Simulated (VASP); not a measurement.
# CeGa3Pd2 (P1) in VASP: single point with PBE

Aim: the single point of CeGa3Pd2 with PBE.

Everything below comes from runs of VASP 6.6.1. Logs are shortened: lines on timing, memory, paths and dates and some standing lists are left out, and cuts for length are marked.

**1. The crystal as given**

The typed cell holds 6 atoms: a = 5.438 Å, b = 5.529 Å, c = 4.344 Å, α = 92.44°, β = 87.16°, γ = 121.52°.

The cell was built by a generator and needn't be a form met in nature.

**2. Single point, PBE, collinear spin, typed start**

INCAR reads:

```
ALGO = Normal ; EDIFF = 1E-6
ENCUT = 520 ; GGA = PE
ISIF = 2 ; ISMEAR = -1
ISPIN = 2 ; LASPH = T
LCHARG = F ; LMAXMIX = 6
LORBIT = 11 ; LREAL = F
LWAVE = F ; MAGMOM = 0 0 0.7 0 0 0
NBANDS = 48 ; NELM = 150
PREC = Accurate ; SIGMA = 0.1
```

KPOINTS reads:

```
Automatic mesh
0
Gamma
  4 4 4
  0.5 0 0.5
```

POSCAR reads:

```
CeGa3Pd2
1.0
    5.4350920000     -0.0983240000      0.1352110000
   -2.8026970000      4.7640800000     -0.1171710000
    0.1065800000     -0.0451140000      4.3423240000
Pd Ce Ga
2 1 3
Direct
    0.3356620000      0.6660690000      0.9961860000
    0.6504500000      0.3160470000      0.0001890000
    0.9983640000      0.0000410000      0.0436950000
    0.4990700000      0.0052630000      0.4925850000
    0.5004150000      0.5128200000      0.5061250000
    0.9859140000      0.5046680000      0.4975160000
```

Potentials or basis: VASP PAW PBE potentials, release 64 (Pd, Ce, Ga_d).

Started as:

```sh
> cat potpaw_PBE.64/Pd/POTCAR potpaw_PBE.64/Ce/POTCAR potpaw_PBE.64/Ga_d/POTCAR > POTCAR
> mpirun -np 1 vasp_std > vasp.out
```

OUTCAR:

```text
EDIFF = 1E-6
   ENCUT = 520
   GGA = PE
   ISIF = 2
   ISMEAR = -1
   ISPIN = 2
   LASPH = T
   LORBIT = 11
   LREAL = F
   NELM = 150
   PREC = Accurate

 ion  position               nearest neighbor table
   1  0.336  0.666  0.996-   5 2.55   4 2.66   6 2.67   4 2.74   6 2.75   5 2.75   2 3.07   3 3.09
                             3 3.15   2 3.18   2 3.19   3 3.21
   2  0.650  0.316  0.000-   4 2.62   4 2.62   6 2.64   5 2.69   6 2.70   5 2.78   3 3.02   1 3.07
                             1 3.18   1 3.19   3 3.19   3 3.23
   3  0.998  0.000  0.044-   2 3.02   1 3.09   1 3.15   2 3.19   1 3.21   2 3.23
   4  0.499  0.005  0.493-   2 2.62   2 2.62   6 2.64   1 2.66   6 2.71   5 2.73   1 2.74   5 2.80

   5  0.500  0.513  0.506-   1 2.55   6 2.66   2 2.69   4 2.73   1 2.75   6 2.78   2 2.78   4 2.80

   6  0.986  0.505  0.498-   4 2.64   2 2.64   5 2.66   1 2.67   2 2.70   4 2.71   1 2.75   5 2.78

  LATTYP: Found a triclinic cell.
 ALAT       =     5.4376626111
 B/A-ratio  =     0.9851944150
 C/A-ratio  =     0.7988480279
 COS(alpha) =     0.0063773271
 COS(beta)  =     0.0495687625
 COS(gamma) =     0.4754823881

  Lattice vectors:

 A1 = (   5.4350920000,  -0.0983240000,   0.1352110000)
 A2 = (   2.6323950000,   4.6657560000,   0.0180400000)
 A3 = (   0.1065800000,  -0.0451140000,   4.3423240000)

Analysis of symmetry for initial positions (statically):
=====================================================================
 Subroutine PRICEL returns:
 Original cell was already a primitive cell.

 Routine SETGRP: Setting up the symmetry group for a
 triclinic supercell.

 Subroutine GETGRP returns: Found  1 space group operations
 (whereof  1 operations were pure point group operations)
 out of a pool of  2 trial point group operations.

The static configuration has the point symmetry C_1 .

Analysis of symmetry for dynamics (positions and initial velocities):
=====================================================================
 Subroutine PRICEL returns:
 Original cell was already a primitive cell.

 Routine SETGRP: Setting up the symmetry group for a
 triclinic supercell.

 Subroutine GETGRP returns: Found  1 space group operations
 (whereof  1 operations were pure point group operations)
 out of a pool of  2 trial point group operations.

The dynamic configuration has the point symmetry C_1 .

Analysis of structural, dynamic, and magnetic symmetry:
=====================================================================
 Subroutine PRICEL returns:
 Original cell was already a primitive cell.

 Routine SETGRP: Setting up the symmetry group for a
 triclinic supercell.

 Subroutine GETGRP returns: Found  1 space group operations
 (whereof  1 operations were pure point group operations)
 out of a pool of  2 trial point group operations.

The overall configuration has the point symmetry C_1 .

 Subroutine INISYM returns: Found  1 space group operations
 (whereof  1 operations are pure point group operations),
 and found     1 'primitive' translations

----------------------------------------------------------------------------------------

                                     Primitive cell

  volume of cell :     111.1610

  direct lattice vectors                    reciprocal lattice vectors
     5.435092000 -0.098324000  0.135211000     0.186053438  0.109370431 -0.003430292
    -2.802697000  4.764080000 -0.117171000     0.003785992  0.212183338  0.002111526
     0.106580000 -0.045114000  4.342324000    -0.005691161  0.002319875  0.230455218

  length of vectors
     5.437662611  5.528589130  4.343866053     0.215846102  0.212227617  0.230537152

  position of ions in fractional coordinates (direct lattice)
     0.335662000  0.666069000  0.996186000
     0.650450000  0.316047000  0.000189000
     0.998364000  0.000041000  0.043695000
     0.499070000  0.005263000  0.492585000
[... 42 lines left out ...]
 -0.375000  0.000000  0.125000      2.000000
 -0.125000  0.000000  0.125000      2.000000
  0.125000  0.250000  0.125000      2.000000
  0.375000  0.250000  0.125000      2.000000
[... 16 lines left out ...]
 -0.375000  0.250000  0.375000      2.000000
 -0.125000  0.250000  0.375000      2.000000
 [... further k-points ...]
   k-points           NKPTS =     32   k-points in BZ     NKDIM =     32   number of bands    NBANDS=     48
   number of dos      NEDOS =    301   number of ions     NIONS =      6
   total plane-waves  NPLWV =  53760
   dimension x,y,z NGX =    40 NGY =   42 NGZ =   32
   dimension x,y,z NGXF=    80 NGYF=   84 NGZF=   64
   ions per type =               2   1   3
   NGX,Y,Z   is equivalent  to a cutoff of  12.23, 12.63, 12.25 a.u.
   NGXF,Y,Z  is equivalent  to a cutoff of  24.46, 25.26, 24.49 a.u.
 SYSTEM =  unknown system
   PREC   = accura    normal or accurate (medium, high low for compatibility)
   ISTART =      0    job   : 0-new  1-cont  2-samecut
   ICHARG =      2    charge: 1-file 2-atom 10-const
   ISPIN  =      2    spin polarized calculation?
   LNONCOLLINEAR =      F non collinear calculations
   LSORBIT =      F    spin-orbit coupling
   LASPH  =      T    aspherical Exc in radial PAW
   ENCUT  =  520.0 eV  38.22 Ry    6.18 a.u.  10.11 10.28  8.08*2*pi/ulx,y,z
   NELM   =    150;   NELMIN=  2; NELMDL= -5     # of ELM steps
   EDIFF  = 0.1E-05   stopping-criterion for ELM
   LREAL  =      F    real-space projection
   EDIFFG = 0.1E-04   stopping-criterion for IOM
   NSW    =      0    number of steps for IOM
   IBRION =     -1    ionic relax: 0-MD 1-quasi-New 2-CG
   NFREE  =      0    steps in history (QN), initial steepest desc. (CG)
   ISIF   =      2    stress and relaxation
   ISYM   =      2    0-nonsym 1-usesym 2-fastsym
   POTIM  = 0.5000    time-step for ionic-motion
   TEBEG  =    0.0;   TEEND  =   0.0 temperature during run
   PSTRESS=    0.0 pullay stress
   NELECT =      71.0000    total number of electrons
   NUPDOWN=      -1.0000    fix difference up-down
   EMIN   =  10.00;   EMAX   =-10.00  energy-range for DOS
   EFERMI =   0.00;   METHOD = LEGACY
   ISMEAR =    -1;   SIGMA  =   0.10  broadening in eV -4-tet -1-fermi 0-gaus
   EFERMI_NEDOS =   21; number of points for ismear=-14 and -15
   IALGO  =     38    algorithm
   IMIX   =      4    mixing-type and parameters
     AMIX     =   0.40;   BMIX     =  1.00
     AMIX_MAG =   1.60;   BMIX_MAG =  1.00
  volume/ion in A,a.u.               =      18.53       125.03
  Fermi-wavevector in a.u.,A,eV,Ry     =   1.409862  2.664254 27.044466  1.987712
  Thomas-Fermi vector in A             =   2.531875
   LORBIT       =     11    0 simple, 1 ext, 2 COOP (PROOUT), +10 PAW based schemes
   GGA     = PE    functional components
   LHFCALC =     F    Hartree Fock is set to
   AEXX    =    0.0000 exact exchange contribution
   IVDW    =     0    specifies the selected vdW correction
   LEPSILON=     F    determine dielectric tensor
   LRPA    =     F    only Hartree local field effects (RPA)
 spin polarized calculation
  energy-cutoff  :      520.00
  volume of cell :      111.16
 maximum number of plane-waves:      3007
   NGX = 21   NGY = 21   NGZ = 17

 number of electron      70.9999986 magnetization       0.7779460

 Free energy of the ion-electron system (eV)
  ---------------------------------------------------
  ext. energy  EPLUGINS =         0.00000000
  ---------------------------------------------------
  free energy    TOTEN  =       -29.33145620 eV

  energy without entropy =      -29.09992320  energy(sigma->0) =      -29.21568970

 E-fermi :   7.9390     XC(G=0): -11.6751

 val. band max:        7.9376360862   @ k =   0.3750   0.5000   0.3750
 cond. band min:       7.9454028053   @ k =  -0.3750  -0.2500   0.1250
 fundamental gap:      0.0077667191
 Fermi energy:         7.9390052231

 spin component 1

 k-point     1 :       0.1250   -0.0000    0.1250
  band No.  band energies     occupation
      1     -26.8538      1.00000
      2      -9.7048      1.00000
      3      -9.6670      1.00000
      4      -9.5880      1.00000
      5      -7.2830      1.00000
      6      -7.1791      1.00000
[... 1189 lines left out ...]
     46      10.5246      0.00000
     47      11.4207      0.00000

 [... further k-points ...]

 spin component 2

 k-point     1 :       0.1250   -0.0000    0.1250
  band No.  band energies     occupation
      1     -26.5020      1.00000
      2      -9.4382      1.00000
      3      -9.4079      1.00000
      4      -9.2951      1.00000
      5      -7.2841      1.00000
      6      -7.1802      1.00000
[... 1189 lines left out ...]
     46      10.6495      0.00000
     47      11.5340      0.00000

 [... further k-points ...]

 [bands above 47 left out]

------------------------ aborting loop because EDIFF is reached ----------------------------------------

  FORCE on cell =-STRESS in cart. coord.  units (eV):
  Direction    XX          YY          ZZ          XY          YZ          ZX
  --------------------------------------------------------------------------------------
  -------------------------------------------------------------------------------------
  Total       -0.2020895      0.0536120     -0.7185788      0.7264475      0.4906288     -1.5862792
  in kB       -2.9127403      0.7727168    -10.3569622     10.4703755      7.0714910    -22.8632319
  external PRESSURE =      -4.1656619 kB  Pullay stress =       0.0000000 kB

 VOLUME and BASIS-vectors are now :
 -----------------------------------------------------------------------------
  energy-cutoff  :      520.00
  volume of cell :      111.16
      direct lattice vectors                 reciprocal lattice vectors
     5.435092000 -0.098324000  0.135211000     0.186053438  0.109370431 -0.003430292
    -2.802697000  4.764080000 -0.117171000     0.003785992  0.212183338  0.002111526
     0.106580000 -0.045114000  4.342324000    -0.005691161  0.002319875  0.230455218

 POSITION                                       TOTAL-FORCE (eV/Angst)
 -----------------------------------------------------------------------------------
      0.06374      3.09526      4.29310        -0.269778     -0.087967      0.247393
      2.64949      1.44171      0.05174         0.084061      0.320306      0.081176
      5.43074     -0.09994      0.32472         0.042163     -0.088464     -0.742109
      2.75024     -0.04622      2.20583        -0.207178     -0.240926      0.329860
      1.33647      2.37108      2.20533         0.069344     -0.166582     -0.073479
      3.99713      2.28489      2.23455         0.281388      0.263633      0.157159
 -----------------------------------------------------------------------------------
    total drift:                               -0.000108     -0.000442      0.000778

  FREE ENERGIE OF THE ION-ELECTRON SYSTEM (eV)
  ---------------------------------------------------
  free  energy   TOTEN  =       -29.3314562049 eV

  energy  without entropy=      -29.0999231968  energy(sigma->0) =      -29.21568970

 total charge

# of ion       s       p       d       f       tot
--------------------------------------------------
    1        0.503   0.465   8.563   0.000   9.531
    2        0.505   0.474   8.564   0.000   9.542
    3        2.037   5.708   0.774   1.044   9.563
    4        0.887   0.778   9.986   0.000  11.651
    5        0.891   0.763   9.981   0.000  11.634
    6        0.887   0.767   9.982   0.000  11.636
--------------------------------------------------
tot          5.709   8.955  47.850   1.044  63.558

 magnetization (x)

# of ion       s       p       d       f       tot
--------------------------------------------------
    1        0.002   0.006  -0.012   0.000  -0.005
    2        0.001   0.005  -0.011   0.000  -0.005
    3       -0.002  -0.003   0.026   0.698   0.720
    4       -0.001  -0.002   0.001   0.000  -0.002
    5       -0.001  -0.001   0.001   0.000  -0.001
    6       -0.001  -0.001   0.001   0.000  -0.002
--------------------------------------------------
tot         -0.002   0.004   0.006   0.698   0.706
```

Run time: 9 min. Hardware: 1 thread of Intel Xeon Platinum 8375C at 2.90GHz (Ice Lake), shared host; peak memory 0.45 GiB.

Results:

```
Free energy                                           : -29.3315 eV
Pressure                                              : -0.4 GPa
Largest force                                         : 0.749 eV/Å
Band gap on the k mesh                                : none (metal or under the smearing width)
Net moment                                            : 0.78 μB per cell
Site moments                                          : Pd -0.01; Ce +0.72; Ga -0.00 μB
Valence electrons inside the program's atomic spheres : Pd 9.53, 9.54; Ce 9.56; Ga 11.65, 11.63, 11.64
```

Forces on the atoms (eV/Å):
```
Pd  -0.270 -0.088  0.247
Pd   0.084  0.320  0.081
Ce   0.042 -0.088 -0.742
Ga  -0.207 -0.241  0.330
Ga   0.069 -0.167 -0.073
Ga   0.281  0.264  0.157
```

Stress tensor (GPa, compression positive):
```
-0.29  1.05 -2.29
 1.05  0.08  0.71
-2.29  0.71 -1.04
```

Levels at points of the mesh, in eV from the Fermi level:
Spin up:
```
           k point  band 32  band 33  band 34  band 35  band 36  band 37  band 38  band 39  band 40  band 41
(0.12, 0.00, 0.12)    -2.37    -2.08    -1.01    -0.77    -0.65     0.08     0.30     0.32     0.36     0.49
```
Spin down:
| k point | band 31 | band 32 | band 33 | band 34 | band 35 | band 36 | band 37 | band 38 | band 39 | band 40 |
| --- | --- | --- | --- | --- | --- | --- | --- | --- | --- | --- |
| (0.12, 0.00, 0.12) | -2.47 | -2.37 | -2.06 | -0.94 | -0.67 | -0.53 | 0.43 | 0.70 | 0.74 | 0.75 |

Caveat: the k mesh is coarse (spacing up to 0.36 Å⁻¹), so the values aren't converged; the magnetic or orbital state may not be the lowest; spin-orbit coupling is left out, which moves the levels of the heavy elements; without U or exact exchange the f levels are misplaced, which can shift volumes.
